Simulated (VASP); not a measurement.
A convergence study with VASP on TiAl3 (space group I4/mmm): one setting is varied, all else stays as given below, so the limit is that of these other settings.

```
Al3Ti
1.0
   -1.91111     1.91111     4.28067
    1.91111    -1.91111     4.28067
    1.91111     1.91111    -4.28067
Ti Al
1 3
Cartesian
  0.00000   0.00000   0.00000
  0.00000   0.00000   4.28067
  0.00000   1.91110   2.14033
  1.91111   0.00000   2.14033
```

Computed with PBE GGA, VASP's PBE PAW potentials (set 64) (plane waves; VASP). The tightest run used: 550 eV cut-off, 17×17×17 Monkhorst-Pack mesh, first-order Methfessel-Paxton smearing of 0.10 eV, potentials Ti_sv Al.

```tsv
setting	E (eV/atom)	pressure (GPa)	irreducible k-points
1×1×1 mesh	-3.3235	0.89	1
2×2×2 mesh	-4.9515	2.82	3
3×3×3 mesh	-5.1209	1.98	6
4×4×4 mesh	-5.1691	1.96	11
5×5×5 mesh	-5.1616	2.06	18
6×6×6 mesh	-5.1676	2.01	28
```

Question: These are the cheaper rows. Estimate the results at 17×17×17 mesh, and how far the last row shown lies from them.

Answer: 
```csv
quantity,tightest run,last row shown is off by
E (eV/atom),-5.1633,-0.0042
pressure (GPa),2.06,-0.05
```

VASP warned of too few bands at 1×1×1 mesh.

The structure comes from a computed database's TiAl3 entry (I4/mmm); how it stands against other phases isn't given here. The cell was not relaxed at this level. The electron count is odd and the run is not spin-polarised, which forces a metal. VASP warned that the highest band is occupied, so more bands are needed.
